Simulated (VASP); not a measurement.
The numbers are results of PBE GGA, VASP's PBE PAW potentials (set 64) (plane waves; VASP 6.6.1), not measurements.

The input files of a VASP run:

### INCAR
```
ALGO = Normal
EDIFF = 1E-5
EDIFFG = -0.03
ENCUT = 400
GGA = PE
IBRION = 2
ISIF = 4
ISMEAR = 0
LASPH = .TRUE.
LCHARG = .FALSE.
LMAXMIX = 4
LREAL = .FALSE.
LWAVE = .TRUE.
NELM = 100
NELMIN = 4
NSW = 50
PREC = Normal
SIGMA = 0.05
SYSTEM = MoTe2 monolayer
```

POSCAR:
```
MoTe2 monolayer
1
    3.5566644185     0.0000000000     0.0000000000
   -1.7783322093     3.0801613051     0.0000000000
    0.0000000000     0.0000000000    21.0382236467
Te Mo
2 1
Direct
  0.3333330000   0.6666670000   0.5918720000
  0.3333330000   0.6666670000   0.4081280000
  0.6666670000   0.3333330000   0.5000000000
```

**KPOINTS**
```
Automatic mesh
0
Gamma
12 12 1
0 0 0
```

POTCAR, in this order: Te Mo_sv (PBE.64 set). Program: vasp_std.

The run wrote:

OSZICAR:
```
...
DAV:  14    -0.178385651374E+02   -0.18773E-03   -0.99676E-05   815   0.512E-02    0.358E-02
DAV:  15    -0.178387144075E+02   -0.14927E-03   -0.31502E-05   668   0.313E-02    0.938E-03
DAV:  16    -0.178388164224E+02   -0.10201E-03   -0.15434E-05   624   0.232E-02    0.617E-03
DAV:  17    -0.178388758693E+02   -0.59447E-04   -0.45350E-06   572   0.101E-02    0.183E-03
DAV:  18    -0.178388872106E+02   -0.11341E-04   -0.43935E-07   374   0.343E-03    0.708E-04
DAV:  19    -0.178388918633E+02   -0.46528E-05   -0.33112E-07   404   0.185E-03
   1 F= -.17838892E+02 E0= -.17838892E+02  d E =-.178389E+02
       N       E                     dE             d eps       ncg     rms          rms(c)
DAV:   1    -0.183992952090E+02   -0.56041E+00   -0.19232E+01   646   0.369E+01    0.390E+00
DAV:   2    -0.180935031715E+02    0.30579E+00   -0.13618E+00   763   0.646E+00    0.198E+00
DAV:   3    -0.180322789230E+02    0.61224E-01   -0.47471E-01   680   0.409E+00    0.139E+00
DAV:   4    -0.179944928236E+02    0.37786E-01   -0.17705E-01   814   0.218E+00    0.489E-01
DAV:   5    -0.179911974080E+02    0.32954E-02   -0.15762E-02   823   0.709E-01    0.219E-01
DAV:   6    -0.179911107025E+02    0.86706E-04   -0.32519E-03   724   0.327E-01    0.178E-01
DAV:   7    -0.179915646651E+02   -0.45396E-03   -0.16306E-03   708   0.172E-01    0.417E-02
DAV:   8    -0.179920278493E+02   -0.46318E-03   -0.24563E-04   811   0.668E-02    0.414E-02
DAV:   9    -0.179932361972E+02   -0.12083E-02   -0.84135E-04   676   0.111E-01    0.263E-02
DAV:  10    -0.179935172146E+02   -0.28102E-03   -0.11396E-04   780   0.409E-02    0.972E-03
DAV:  11    -0.179936241740E+02   -0.10696E-03   -0.28874E-05   688   0.178E-02    0.109E-02
DAV:  12    -0.179936521243E+02   -0.27950E-04   -0.12787E-05   623   0.111E-02    0.316E-03
DAV:  13    -0.179936547015E+02   -0.25772E-05   -0.27227E-06   547   0.518E-03
   2 F= -.17993655E+02 E0= -.17993655E+02  d E =-.154763E+00
       N       E                     dE             d eps       ncg     rms          rms(c)
DAV:   1    -0.179952550503E+02   -0.16029E-02   -0.47328E-02   646   0.185E+00    0.202E-01
DAV:   2    -0.179944298677E+02    0.82518E-03   -0.48775E-03   790   0.368E-01    0.127E-01
DAV:   3    -0.179942181357E+02    0.21173E-03   -0.16091E-03   672   0.228E-01    0.723E-02
DAV:   4    -0.179940870087E+02    0.13113E-03   -0.50740E-04   841   0.118E-01    0.326E-02
DAV:   5    -0.179940771774E+02    0.98313E-05   -0.54290E-05   796   0.426E-02
   3 F= -.17994077E+02 E0= -.17994077E+02  d E =-.155185E+00
       N       E                     dE             d eps       ncg     rms          rms(c)
DAV:   1    -0.180187855168E+02   -0.24699E-01   -0.91910E-01   646   0.735E+00    0.117E+00
DAV:   2    -0.180096022661E+02    0.91833E-02   -0.97254E-02   686   0.166E+00    0.540E-01
DAV:   3    -0.180061900563E+02    0.34122E-02   -0.27546E-02   654   0.924E-01    0.195E-01
DAV:   4    -0.180049302691E+02    0.12598E-02   -0.95765E-03   782   0.500E-01    0.240E-01
DAV:   5    -0.180044203312E+02    0.50994E-03   -0.14906E-03   777   0.208E-01    0.325E-02
DAV:   6    -0.180043777914E+02    0.42540E-04   -0.10273E-04   842   0.537E-02    0.242E-02
DAV:   7    -0.180043707951E+02    0.69963E-05   -0.20220E-05   656   0.170E-02
   4 F= -.18004371E+02 E0= -.18004371E+02  d E =-.102936E-01
       N       E                     dE             d eps       ncg     rms          rms(c)
DAV:   1    -0.181464864402E+02   -0.14211E+00   -0.81570E+00   646   0.219E+01    0.365E+00
DAV:   2    -0.180678153060E+02    0.78671E-01   -0.88228E-01   686   0.507E+00    0.169E+00
DAV:   3    -0.180364390357E+02    0.31376E-01   -0.23442E-01   654   0.274E+00    0.574E-01
DAV:   4    -0.180261299352E+02    0.10309E-01   -0.77517E-02   782   0.145E+00    0.734E-01
DAV:   5    -0.180216067079E+02    0.45232E-02   -0.13816E-02   776   0.645E-01    0.111E-01
DAV:   6    -0.180211960587E+02    0.41065E-03   -0.81199E-04   843   0.149E-01    0.800E-02
DAV:   7    -0.180209752117E+02    0.22085E-03   -0.14730E-04   814   0.456E-02    0.334E-02
DAV:   8    -0.180209222010E+02    0.53011E-04   -0.11223E-04   824   0.419E-02    0.165E-02
DAV:   9    -0.180210813986E+02   -0.15920E-03   -0.80218E-05   800   0.326E-02    0.100E-02
DAV:  10    -0.180211616822E+02   -0.80284E-04   -0.11417E-05   546   0.133E-02    0.656E-03
DAV:  11    -0.180212365105E+02   -0.74828E-04   -0.55962E-06   571   0.930E-03    0.219E-03
DAV:  12    -0.180212605074E+02   -0.23997E-04   -0.18125E-06   538   0.571E-03    0.133E-03
DAV:  13    -0.180212679319E+02   -0.74246E-05   -0.68928E-07   465   0.280E-03
   5 F= -.18021268E+02 E0= -.18021268E+02  d E =-.271908E-01
       N       E                     dE             d eps       ncg     rms          rms(c)
DAV:   1    -0.180300328005E+02   -0.87723E-02   -0.52999E-01   646   0.557E+00    0.895E-01
DAV:   2    -0.180247921384E+02    0.52407E-02   -0.54233E-02   678   0.126E+00    0.410E-01
DAV:   3    -0.180228968481E+02    0.18953E-02   -0.14180E-02   654   0.679E-01    0.144E-01
DAV:   4    -0.180222212594E+02    0.67559E-03   -0.50614E-03   811   0.369E-01    0.184E-01
DAV:   5    -0.180219306948E+02    0.29056E-03   -0.84055E-04   768   0.158E-01    0.243E-02
DAV:   6    -0.180219080424E+02    0.22652E-04   -0.54904E-05   837   0.399E-02    0.197E-02
DAV:   7    -0.180219049789E+02    0.30635E-05   -0.87164E-06   494   0.119E-02
   6 F= -.18021905E+02 E0= -.18021905E+02  d E =-.278278E-01
       N       E                     dE             d eps       ncg     rms          rms(c)
DAV:   1    -0.180435255786E+02   -0.21618E-01   -0.80262E-01   646   0.765E+00    0.957E-01
DAV:   2    -0.180282814281E+02    0.15244E-01   -0.97518E-02   774   0.163E+00    0.566E-01
DAV:   3    -0.180239288043E+02    0.43526E-02   -0.28149E-02   687   0.942E-01    0.259E-01
DAV:   4    -0.180218695436E+02    0.20593E-02   -0.97941E-03   838   0.517E-01    0.181E-01
DAV:   5    -0.180215377907E+02    0.33175E-03   -0.81094E-04   808   0.147E-01    0.532E-02
DAV:   6    -0.180214756390E+02    0.62152E-04   -0.29233E-04   690   0.103E-01    0.197E-02
DAV:   7    -0.180214446947E+02    0.30944E-04   -0.71615E-05   796   0.333E-02    0.109E-02
DAV:   8    -0.180214650958E+02   -0.20401E-04   -0.15589E-05   580   0.140E-02    0.908E-03
DAV:   9    -0.180215214257E+02   -0.56330E-04   -0.86594E-06   464   0.119E-02    0.414E-03
DAV:  10    -0.180215778845E+02   -0.56459E-04   -0.96667E-06   610   0.101E-02    0.175E-03
DAV:  11    -0.180216015631E+02   -0.23679E-04   -0.15511E-06   514   0.434E-03    0.194E-03
DAV:  12    -0.180216108300E+02   -0.92670E-05   -0.49261E-07   401   0.279E-03
   7 F= -.18021611E+02 E0= -.18021611E+02  d E =0.294149E-03
       N       E                     dE             d eps       ncg     rms          rms(c)
DAV:   1    -0.180290012062E+02   -0.73996E-02   -0.23180E-01   646   0.411E+00    0.500E-01
DAV:   2    -0.180244874938E+02    0.45137E-02   -0.25089E-02   774   0.835E-01    0.287E-01
DAV:   3    -0.180233320888E+02    0.11554E-02   -0.72027E-03   688   0.484E-01    0.138E-01
DAV:   4    -0.180226648897E+02    0.66720E-03   -0.27720E-03   872   0.274E-01    0.918E-02
DAV:   5    -0.180226152189E+02    0.49671E-04   -0.20946E-04   794   0.755E-02    0.258E-02
DAV:   6    -0.180226310297E+02   -0.15811E-04   -0.63270E-05   622   0.489E-02    0.104E-02
DAV:   7    -0.180226934391E+02   -0.62409E-04   -0.20294E-05   592   0.192E-02    0.493E-03
DAV:   8    -0.180227528166E+02   -0.59377E-04   -0.83048E-06   585   0.104E-02    0.438E-03
DAV:   9    -0.180228248869E+02   -0.72070E-04   -0.11485E-05   631   0.105E-02    0.194E-03
DAV:  10    -0.180228713636E+02   -0.46477E-04   -0.90239E-06   623   0.832E-03    0.100E-03
DAV:  11    -0.180228870769E+02   -0.15713E-04   -0.23451E-06   546   0.410E-03    0.778E-04
DAV:  12    -0.180228894791E+02   -0.24022E-05   -0.18548E-07   339   0.168E-03
   8 F= -.18022889E+02 E0= -.18022889E+02  d E =-.984500E-03
```

### OUTCAR
```
------------------------ aborting loop because EDIFF is reached ----------------------------------------
  FORCE on cell =-STRESS in cart. coord.  units (eV):
  Direction    XX          YY          ZZ          XY          YZ          ZX
  --------------------------------------------------------------------------------------
  Total       -0.1081246     -0.1081246     -0.1137678      0.0000000      0.0000000     -0.0000000
  in kB       -0.7516399     -0.7516397     -0.7908687      0.0000000      0.0000000     -0.0000000
  external PRESSURE =      -0.7647161 kB  Pullay stress =       0.0000000 kB
  volume of cell :      230.48
      direct lattice vectors                 reciprocal lattice vectors
     3.554511637  0.000000000  0.000000000     0.281332600  0.162427468 -0.000000000
    -1.777255819  3.078297083  0.000000000    -0.000000000  0.324854935 -0.000000000
     0.000000000  0.000000000 21.063713896    -0.000000000 -0.000000000  0.047475009
 POSITION                                       TOTAL-FORCE (eV/Angst)
 -----------------------------------------------------------------------------------
     -0.00000      2.05220     12.34106        -0.000000      0.000000     -0.000708
     -0.00000      2.05220      8.72266        -0.000000      0.000000      0.000708
      1.77726      1.02610     10.53186         0.000000     -0.000000     -0.000000
 -----------------------------------------------------------------------------------
    total drift:                               -0.002592      0.001502      0.000000
  FREE ENERGIE OF THE ION-ELECTRON SYSTEM (eV)
  ---------------------------------------------------
  free  energy   TOTEN  =       -18.0228894791 eV

  energy  without entropy=      -18.0228894791  energy(sigma->0) =      -18.02288948

 reached required accuracy - stopping structural energy minimisation
```
(Selected blocks of OUTCAR.)

### CONTCAR
```
MoTe2 monolayer
   1.00000000000000
     3.5545116372585555    0.0000000000093746    0.0000000000000000
    -1.7772558186711287    3.0782970830704177    0.0000000000000000
     0.0000000000000000    0.0000000000000000   21.0637138961364911
  Te              Mo
     2     1
Direct
     0.3333330000000032    0.6666669999999968    0.5858918055579572
     0.3333330000000032    0.6666669999999968    0.4141081944420429
     0.6666669999999968    0.3333330000000032    0.5000000000000000
```

The cell is a sheet with vacuum, built from MoTe2 (2H layered).
